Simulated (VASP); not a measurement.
# SrCaTi2O6 (P1) in VASP: single point with PBEsol

Aim: the single point of SrCaTi2O6 with PBEsol.

Everything below comes from runs of VASP 6.6.1. Logs are shortened: lines on timing, memory, paths and dates and some standing lists are left out, and cuts for length are marked.

**1. The cell of the first run**

The typed cell holds 40 atoms: a = 7.720 Å, b = 7.720 Å, c = 7.720 Å, α = 90.00°, β = 90.00°, γ = 90.00°.

**2. Single point, PBEsol**

Input file INCAR:

```
PREC = Accurate ; ENCUT = 520
EDIFF = 1E-7 ; ISMEAR = -1
SIGMA = 0.05 ; LREAL = Auto
LASPH = T ; NELM = 80
ALGO = Normal ; ISIF = 2
LWAVE = F ; LCHARG = F
GGA = PS ; NBANDS = 186
ISYM = 0
```

Input file KPOINTS:

```
Automatic mesh
0
Gamma
  1 1 1
  0.25 0.25 0.25
```

Input file POSCAR:

```
SrCaTi2O6
1.0
    7.7203311784      0.0000000000      0.0000000000
    0.0000000000      7.7203311784      0.0000000000
    0.0000000000      0.0000000000      7.7203311784
Ca Sr Ti O
4 4 8 24
Direct
    0.0066090000      0.9981470000      0.9715720000
    0.9536390000      0.9986150000      0.4983630000
    0.9994050000      0.4915730000      0.9975760000
    0.4510180000      0.4992900000      0.0010550000
    0.9912270000      0.4964440000      0.4977940000
    0.5083870000      0.9955260000      0.9997050000
    0.4951820000      0.9958900000      0.4976710000
    0.4904070000      0.4997490000      0.4899880000
    0.2382520000      0.2408750000      0.2477060000
    0.2428760000      0.2427430000      0.7427000000
    0.2353040000      0.7508660000      0.2472040000
    0.2402990000      0.7490450000      0.7428830000
    0.7463440000      0.2470800000      0.2392040000
    0.7412270000      0.2503140000      0.7489120000
    0.7482090000      0.7428630000      0.2381160000
    0.7440310000      0.7400490000      0.7504150000
    0.2132010000      0.2592310000      0.0033970000
    0.2883850000      0.2496140000      0.5031790000
    0.2142140000      0.7449780000      0.0028830000
    0.2849960000      0.7522590000      0.5032960000
    0.7985460000      0.2248870000      0.0025270000
    0.7282310000      0.2740850000      0.5045120000
    0.7936510000      0.7816790000      0.0024380000
    0.7295010000      0.7313500000      0.5047380000
    0.0048830000      0.2220510000      0.2932760000
    0.0055400000      0.2154350000      0.7184330000
    0.0038190000      0.7835830000      0.2911890000
    0.0045860000      0.7912370000      0.7205620000
    0.5076100000      0.2827140000      0.2152270000
    0.5057650000      0.2846990000      0.7912460000
    0.5074530000      0.7218500000      0.2178610000
    0.5057320000      0.7199360000      0.7889160000
    0.2848270000      0.0014100000      0.2410030000
    0.2846800000      0.0016100000      0.7665580000
    0.2276370000      0.5020770000      0.2543340000
    0.2224050000      0.5019590000      0.7523200000
    0.7268410000      0.0032750000      0.2743400000
    0.7253160000      0.0033370000      0.7341700000
    0.7942170000      0.5022710000      0.2297030000
    0.7969060000      0.5022930000      0.7747090000
```

Potentials or basis: VASP PAW PBE potentials, release 64 (Ca_sv, Sr_sv, Ti_sv, O).

The run is started by

```
$ cat potpaw_PBE.64/Ca_sv/POTCAR potpaw_PBE.64/Sr_sv/POTCAR potpaw_PBE.64/Ti_sv/POTCAR potpaw_PBE.64/O/POTCAR > POTCAR
$ mpirun -np 1 vasp_std > vasp.out
```

OUTCAR:

```text
PREC = Accurate
   ENCUT = 520
   EDIFF = 1E-7
   ISMEAR = -1
   LREAL = Auto
   LASPH = T
   NELM = 80
   ISIF = 2
   GGA = PS
   ISYM = 0

 ion  position               nearest neighbor table
   1  0.007  0.998  0.972-  23 2.36  21 2.39  28 2.51  19 2.54   6 3.85   6 3.88
   2  0.954  0.999  0.498-  27 2.34  25 2.37  28 2.38  26 2.42  37 2.46  38 2.53   7 3.54   5 3.85
                             5 3.89
   3  0.999  0.492  0.998-  40 2.33  39 2.39  17 2.44  36 2.56  19 2.57   5 3.86   5 3.86
   4  0.451  0.499  0.001-  30 2.36  29 2.39  32 2.40  31 2.44   8 3.79   6 3.86   6 3.91   8 3.96

   5  0.991  0.496  0.498-  39 2.57  40 2.61  35 2.62  25 2.64  36 2.65  22 2.66  24 2.72  27 2.73
                            26 2.76  28 2.85  18 2.98  20 3.01  16 3.31  12 3.33  14 3.33  11 3.34
   6  0.508  0.996  1.000-  34 2.49  33 2.54  38 2.65  32 2.68  31 2.70  37 2.71  30 2.75  23 2.75
                            29 2.77  21 2.86  19 2.98  17 3.06  13 3.25  15 3.26  14 3.29  16 3.30
   7  0.495  0.996  0.498-  20 2.48  37 2.48  18 2.53  38 2.55  33 2.56  34 2.64  24 2.73  22 2.80
                            31 3.03  32 3.10  29 3.11  30 3.18  10 3.32  12 3.33  14 3.35   9 3.35
   8  0.490  0.500  0.490-  18 2.48  20 2.52  22 2.53  24 2.57  29 2.71  31 2.72  35 2.73  30 2.86
                            32 2.87  36 2.90  39 3.09  40 3.23  11 3.34  12 3.35  15 3.36   9 3.36
   9  0.238  0.241  0.248-  25 1.84  33 1.88  17 1.90  18 2.01  35 2.02  29 2.12   7 3.35   5 3.36
                             8 3.36   6 3.41
  10  0.243  0.243  0.743-  26 1.85  18 1.88  34 1.90  36 2.01  17 2.03  30 2.09   7 3.32   5 3.34
                             8 3.38   6 3.43
  11  0.235  0.751  0.247-  27 1.84  19 1.89  35 1.92  33 1.97  20 2.01  31 2.13   8 3.34   5 3.34
                             7 3.37   6 3.42
  12  0.240  0.749  0.743-  28 1.86  20 1.88  36 1.91  34 1.99  19 2.02  32 2.09   5 3.33   7 3.33
[... 19 lines left out ...]
  27  0.004  0.784  0.291-  11 1.84  15 2.04   2 2.34   5 2.73
  28  0.005  0.791  0.721-  12 1.86  16 2.06   2 2.38   1 2.51   5 2.85
  29  0.508  0.283  0.215-  13 1.87   9 2.12   4 2.39   8 2.71   6 2.77   7 3.11
  30  0.506  0.285  0.791-  14 1.87  10 2.09   4 2.36   6 2.75   8 2.86   7 3.18
  31  0.507  0.722  0.218-  15 1.87  11 2.13   4 2.44   6 2.70   8 2.72   7 3.03
  32  0.506  0.720  0.789-  16 1.87  12 2.09   4 2.40   6 2.68   8 2.87   7 3.10
  33  0.285  0.001  0.241-   9 1.88  11 1.97   6 2.54   7 2.56
  34  0.285  0.002  0.767-  10 1.90  12 1.99   6 2.49   7 2.64
  35  0.228  0.502  0.254-  11 1.92   9 2.02   5 2.62   8 2.73
  36  0.222  0.502  0.752-  12 1.91  10 2.01   3 2.56   5 2.65   8 2.90
  37  0.727  0.003  0.274-  13 1.91  15 2.04   2 2.46   7 2.48   6 2.71
  38  0.725  0.003  0.734-  14 1.91  16 2.04   2 2.53   7 2.55   6 2.65
  39  0.794  0.502  0.230-  15 1.89  13 2.01   3 2.39   5 2.57   8 3.09
  40  0.797  0.502  0.775-  16 1.89  14 2.00   3 2.33   5 2.61   8 3.23

IMPORTANT INFORMATION: All symmetrisations will be switched off!
NOSYMM: (Re-)initialisation of all symmetry stuff for point group C_1.

----------------------------------------------------------------------------------------

                                     Primitive cell

[... 162 lines left out ...]
   IALGO  =     38    algorithm
   IMIX   =      4    mixing-type and parameters
     AMIX     =   0.40;   BMIX     =  1.00
     AMIX_MAG =   1.60;   BMIX_MAG =  1.00
  volume/ion in A,a.u.               =      11.50        77.63
  Fermi-wavevector in a.u.,A,eV,Ry     =   1.450404  2.740866 28.622179  2.103671
  Thomas-Fermi vector in A             =   2.568020
   LORBIT       =      0    0 simple, 1 ext, 2 COOP (PROOUT), +10 PAW based schemes
   GGA     = PS    functional components
   LHFCALC =     F    Hartree Fock is set to
   AEXX    =    0.0000 exact exchange contribution
   IVDW    =     0    specifies the selected vdW correction
   LEPSILON=     F    determine dielectric tensor
   LRPA    =     F    only Hartree local field effects (RPA)
 non-spin polarized calculation
  energy-cutoff  :      520.00
  volume of cell :      460.16
 maximum number of plane-waves:     12371
 NGX is ok and might be reduce to    60
   NGX = 29   NGY = 29   NGZ = 29

 number of electron     320.0000013 magnetization

 Free energy of the ion-electron system (eV)
  ---------------------------------------------------
  ext. energy  EPLUGINS =         0.00000000
  ---------------------------------------------------
  free energy    TOTEN  =      -336.86155286 eV

  energy without entropy =     -336.86155286  energy(sigma->0) =     -336.86155286

 E-fermi :   5.0753     XC(G=0): -11.5693

 val. band max:        3.7673712869   @ k =   0.2500   0.2500   0.2500
 cond. band min:       6.6255354961   @ k =  -0.2500   0.2500   0.2500
 fundamental gap:      2.8581642092
 Fermi energy:         5.0753368350

 k-point     1 :       0.2500    0.2500    0.2500
  band No.  band energies     occupation
      1     -51.9919      2.00000
      2     -51.9863      2.00000
      3     -51.9850      2.00000
      4     -51.9795      2.00000
      5     -51.9755      2.00000
      6     -51.9684      2.00000
[... 689 lines left out ...]
    171       7.7341      0.00000
    172       7.7505      0.00000
 [bands above 172 left out]

------------------------ aborting loop because EDIFF is reached ----------------------------------------

  FORCE on cell =-STRESS in cart. coord.  units (eV):
  Direction    XX          YY          ZZ          XY          YZ          ZX
  --------------------------------------------------------------------------------------
  -------------------------------------------------------------------------------------
  Total        4.2021044      0.1738649      1.8758306      0.1530202      0.2431284      0.3663875
  in kB       14.6308525      0.6053615      6.5312514      0.5327845      0.8465223      1.2756848
  external PRESSURE =       7.2558218 kB  Pullay stress =       0.0000000 kB

 VOLUME and BASIS-vectors are now :
 -----------------------------------------------------------------------------
  energy-cutoff  :      520.00
  volume of cell :      460.16
      direct lattice vectors                 reciprocal lattice vectors
     7.720331178  0.000000000  0.000000000     0.129528122  0.000000000  0.000000000
     0.000000000  7.720331178  0.000000000     0.000000000  0.129528122  0.000000000
     0.000000000  0.000000000  7.720331178     0.000000000  0.000000000  0.129528122

 POSITION                                       TOTAL-FORCE (eV/Angst)
 -----------------------------------------------------------------------------------
      0.05102      7.70603      7.50086         0.023038      0.007387      0.030062
      7.36241      7.70964      3.84753         0.016841      0.028065      0.014342
      7.71574      3.79511      7.70162         0.012793      0.019225      0.016071
      3.48201      3.85468      0.00814         0.014001      0.016732      0.021925
      7.65260      3.83271      3.84313         0.018323      0.011668      0.021274
      3.92492      7.68579      7.71805         0.017681      0.023087      0.012206
[... 32 lines left out ...]
      6.13162      3.87770      1.77338        -0.020678     -0.051948     -0.030629
      6.15238      3.87787      5.98101        -0.025084     -0.070740     -0.015837
 -----------------------------------------------------------------------------------
    total drift:                                0.013325      0.009029     -0.012387

  FREE ENERGIE OF THE ION-ELECTRON SYSTEM (eV)
  ---------------------------------------------------
  free  energy   TOTEN  =      -336.8615528557 eV

  energy  without entropy=     -336.8615528557  energy(sigma->0) =     -336.86155286
```

stdout:

```text
POSCAR found type information on POSCAR CaSrTiO
 POSCAR found :  4 types and      40 ions
 scaLAPACK will be used
 -----------------------------------------------------------------------------
|                                                                             |
|                                                                             |
|     You enforced a specific xc type in the INCAR file but a different       |
|     I HOPE YOU KNOW WHAT YOU ARE DOING!                                     |
|                                                                             |
 -----------------------------------------------------------------------------

 LDA part: xc-table for (Slater+PW92), standard interpolation
 POSCAR, INCAR and KPOINTS ok, starting setup
 FFT: planning ... GRIDC
 FFT: planning ... GRID_SOFT
 FFT: planning ... GRID
 WAVECAR not read
 entering main loop
```

Run time: 28 min. Hardware: 1 thread of AMD EPYC 7R43 (Zen 3), shared host; peak memory 0.58 GiB.

What came out:

| Item | Value |
| --- | --- |
| Free energy | -336.8616 eV |
| Pressure | 0.7 GPa |
| Largest force | 0.185 eV/Å |
| Band gap on the k mesh | 2.86 eV (least direct gap 2.87 eV) |

Forces on the atoms (eV/Å):
```
Ca   0.023  0.007  0.030
Ca   0.017  0.028  0.014
Ca   0.013  0.019  0.016
Ca   0.014  0.017  0.022
Sr   0.018  0.012  0.021
Sr   0.018  0.023  0.012
Sr   0.011  0.012  0.016
Sr   0.024  0.008  0.008
Ti   0.058  0.123  0.089
Ti   0.061  0.129  0.117
Ti   0.091  0.113  0.090
Ti   0.070  0.112  0.106
Ti   0.042  0.118  0.093
Ti   0.085  0.098  0.107
Ti   0.042  0.105  0.119
Ti   0.039  0.121  0.088
O   -0.006 -0.033 -0.075
O   -0.028 -0.044 -0.062
O   -0.023 -0.021 -0.046
O   -0.036 -0.015 -0.067
O   -0.003 -0.017 -0.072
O   -0.013 -0.027 -0.051
O   -0.004 -0.027 -0.077
O    0.004 -0.022 -0.066
O   -0.056 -0.038 -0.030
O   -0.036 -0.056 -0.039
O   -0.072 -0.048 -0.046
O   -0.056 -0.019 -0.032
O   -0.060 -0.028 -0.012
O   -0.053 -0.039 -0.057
O   -0.051 -0.043 -0.047
O   -0.047 -0.049 -0.020
O   -0.027 -0.084 -0.015
O   -0.021 -0.057 -0.015
O   -0.012 -0.054 -0.027
O    0.003 -0.068 -0.012
O    0.026 -0.082 -0.033
O   -0.009 -0.049 -0.004
O   -0.021 -0.052 -0.031
O   -0.025 -0.071 -0.016
```

Stress tensor (GPa, compression positive):
```
1.46 0.05 0.13
0.05 0.06 0.08
0.13 0.08 0.65
```

Caveat: the PAW data sets were made with another functional, which shifts forces and pressure a little; a shifted mesh leaves out Γ, where band edges can lie.
